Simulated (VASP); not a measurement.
These are LDA (Ceperley-Alder, Perdew-Zunger), VASP's LDA PAW potentials (set 64) (plane waves; VASP 6.6.1) values and carry that method's errors.

VASP ran on this input.

File POSCAR:
```
MnAs
1
    3.4868740000     0.0000000000     0.0000000000
   -1.7434370000     3.0197210000     0.0000000000
    0.0000000000     0.0000000000    11.7634110000
Mn As
4 4
Direct
  0.3333330000   0.6666670000   0.1250000000
  0.6666670000   0.3333330000   0.6250000000
  0.6666670000   0.3333330000   0.8750000000
  0.3333330000   0.6666670000   0.3750000000
  0.0000000000   0.0000000000   0.0000000000
  0.0000000000   0.0000000000   0.5000000000
  0.3333330000   0.6666670000   0.7500000000
  0.6666670000   0.3333330000   0.2500000000
```

**KPOINTS**
```
Automatic mesh
0
Gamma
6 6 3
0 0 0
```

### INCAR
```
# general
SYSTEM  = MnAs
PREC    = Accurate
ENCUT   = 300
LREAL   = .False.
LASPH   = .True.

# electronic loop
EDIFF   = 1E-6
NELM    = 100
ALGO    = Normal
LMAXMIX = 4

# smearing
ISMEAR  = -1
SIGMA   = 0.1

# spin
ISPIN   = 2
MAGMOM  = 4.0 4.0 4.0 4.0 0.0 0.0 0.0 0.0

# ions
ISIF    = 2

# output
LWAVE   = .False.
LCHARG  = .False.
LORBIT  = 11
NEDOS   = 601
```

POTCAR, in this order: Mn_pv As (LDA.64 set). Program: vasp_std.

The run wrote:

OSZICAR:
```
       N       E                     dE             d eps       ncg     rms          rms(c)
DAV:   1     0.633357135623E+03    0.63336E+03   -0.29268E+04  3272   0.111E+03
DAV:   2    -0.130889269396E+02   -0.64645E+03   -0.61106E+03  3031   0.365E+02
DAV:   3    -0.653792916946E+02   -0.52290E+02   -0.49903E+02  3276   0.112E+02
DAV:   4    -0.670645750440E+02   -0.16853E+01   -0.16720E+01  3148   0.183E+01
DAV:   5    -0.670843500500E+02   -0.19775E-01   -0.19749E-01  3251   0.232E+00    0.277E+01
DAV:   6    -0.684149182633E+02   -0.13306E+01   -0.71914E+01  3097   0.615E+01    0.298E+01
DAV:   7    -0.615582184091E+02    0.68567E+01   -0.31267E+01  2984   0.460E+01    0.863E+00
DAV:   8    -0.618459009541E+02   -0.28768E+00   -0.25891E+00  2990   0.626E+00    0.412E+00
DAV:   9    -0.619111418062E+02   -0.65241E-01   -0.41077E-01  3194   0.428E+00    0.169E+00
DAV:  10    -0.619265214632E+02   -0.15380E-01   -0.43314E-02  3036   0.126E+00    0.817E-01
DAV:  11    -0.619259213933E+02    0.60007E-03   -0.92196E-03  3336   0.734E-01    0.321E-01
DAV:  12    -0.619270731761E+02   -0.11518E-02   -0.28600E-03  3494   0.275E-01    0.184E-01
DAV:  13    -0.619272441241E+02   -0.17095E-03   -0.17371E-04  3330   0.586E-02    0.153E-01
DAV:  14    -0.619274024863E+02   -0.15836E-03   -0.42304E-04  3075   0.129E-01    0.331E-02
DAV:  15    -0.619274206680E+02   -0.18182E-04   -0.46909E-05  2890   0.266E-02    0.234E-02
DAV:  16    -0.619274232239E+02   -0.25559E-05   -0.70033E-06  2710   0.166E-02    0.969E-03
DAV:  17    -0.619274224591E+02    0.76481E-06   -0.17932E-06  1913   0.505E-03
   1 F= -.61927422E+02 E0= -.61815629E+02  d E =-.223587E+00  mag=    10.5178
```

File OUTCAR:
```
------------------------ aborting loop because EDIFF is reached ----------------------------------------
  FORCE on cell =-STRESS in cart. coord.  units (eV):
  Direction    XX          YY          ZZ          XY          YZ          ZX
  --------------------------------------------------------------------------------------
  Total       -5.4400141     -5.4400124     -9.0175369      0.0000000     -0.0000000      0.0000000
  in kB      -70.3678464    -70.3678248   -116.6439365      0.0000000     -0.0000000      0.0000000
  external PRESSURE =     -85.7932026 kB  Pullay stress =       0.0000000 kB
  volume of cell :      123.86
      direct lattice vectors                 reciprocal lattice vectors
     3.486874000  0.000000000  0.000000000     0.286789830  0.165578211  0.000000000
    -1.743437000  3.019721000  0.000000000     0.000000000  0.331156421  0.000000000
     0.000000000  0.000000000 11.763411000     0.000000000  0.000000000  0.085009357
 POSITION                                       TOTAL-FORCE (eV/Angst)
 -----------------------------------------------------------------------------------
     -0.00000      2.01315      1.47043         0.000000      0.000000      0.040816
      1.74344      1.00657      7.35213        -0.000000     -0.000000      0.040816
      1.74344      1.00657     10.29298        -0.000000     -0.000000     -0.040816
     -0.00000      2.01315      4.41128        -0.000000      0.000000     -0.040816
      0.00000      0.00000      0.00000         0.000000      0.000000      0.000000
      0.00000      0.00000      5.88171         0.000000      0.000000      0.000000
     -0.00000      2.01315      8.82256         0.000000     -0.000000      0.000000
      1.74344      1.00657      2.94085        -0.000000      0.000000      0.000000
 -----------------------------------------------------------------------------------
    total drift:                               -0.000961      0.000796     -0.000010
  FREE ENERGIE OF THE ION-ELECTRON SYSTEM (eV)
  ---------------------------------------------------
  free  energy   TOTEN  =       -61.9274224591 eV

  energy  without entropy=      -61.7038353061  energy(sigma->0) =      -61.81562888

 total charge

# of ion       s       p       d       tot
------------------------------------------
    1        0.290   6.248   5.175  11.712
    2        0.290   6.248   5.175  11.712
    3        0.290   6.248   5.175  11.712
    4        0.290   6.248   5.175  11.712
    5        1.220   1.571   0.062   2.853
    6        1.220   1.571   0.062   2.853
    7        1.229   1.541   0.068   2.838
    8        1.229   1.541   0.068   2.838
--------------------------------------------------
tot          6.056  31.216  20.958  58.231

 magnetization (x)

# of ion       s       p       d       tot
------------------------------------------
    1        0.036   0.015   2.589   2.640
    2        0.036   0.015   2.589   2.640
    3        0.036   0.015   2.589   2.640
    4        0.036   0.015   2.589   2.640
    5        0.001  -0.064   0.006  -0.057
    6        0.001  -0.064   0.006  -0.057
    7        0.007  -0.103   0.005  -0.092
    8        0.007  -0.103   0.005  -0.092
--------------------------------------------------
tot          0.159  -0.275  10.378  10.262
```
(Selected blocks of OUTCAR.)

### OUTCAR
```
 val. band max:        7.6409897898   @ k =   0.3333   0.3333   0.3333

 cond. band min:       7.6684763782   @ k =   0.1667   0.0000   0.0000


 Fermi energy:         7.6580467122

 spin component 1

 k-point     1 :       0.0000    0.0000    0.0000
  band No.  band energies     occupation
      1     -41.2675      1.00000
      2     -41.2675      1.00000
      3     -41.2667      1.00000
      4     -41.2667      1.00000
      5     -41.2636      1.00000
      6     -41.2636      1.00000
      7     -41.2633      1.00000
      8     -41.2633      1.00000
      9     -41.2440      1.00000
     10     -41.2362      1.00000
     11     -41.2068      1.00000
     12     -41.1982      1.00000
     13      -6.0989      1.00000
     14      -5.2128      1.00000
     15      -5.1861      1.00000
     16      -3.7126      1.00000
     17       0.6025      1.00000
     18       3.1836      1.00000
     19       3.3904      1.00000
     20       3.8411      1.00000
     21       3.8411      1.00000
     22       4.4589      1.00000
     23       4.4590      1.00000
     24       4.4841      1.00000
     25       4.4841      1.00000
     26       4.7650      1.00000
     27       5.2803      1.00000
     28       5.2803      1.00000
     29       5.3182      1.00000
     30       5.3182      1.00000
     31       5.5911      1.00000
     32       5.5911      1.00000
     33       5.7677      1.00000
     34       5.7677      1.00000
     35       6.0178      1.00000
     36       6.0178      1.00000
     37       6.4271      1.00000
     38       6.8305      0.99975
     39       7.0236      0.99825
     40       8.5331      0.00016
     41       8.9311      0.00000
     42       8.9311      0.00000
     43      10.2794      0.00000
     44      10.2794      0.00000
     45      10.4032      0.00000
     46      10.4032      0.00000
     47      11.4772      0.00000
     48      11.4772      0.00000
     49      12.5669      0.00000
...
```

At this cut-off the stress carries a Pulay error, which pulls relaxed volumes low.  The moments were started parallel, and other spin orders were not tried in this run.

The structure was generated: MnAs was put into an ordered model structure, which need not be its known phase. The cell was not relaxed at this level. The k-mesh is coarse (spacing up to 0.35 per Å, 2π included), so the numbers may not be converged in it. The run is one of a series of settings (NEDOS = 601, KPOINTS 6×6×3 Γ-centred mesh against the base run), some of them coarse on purpose.
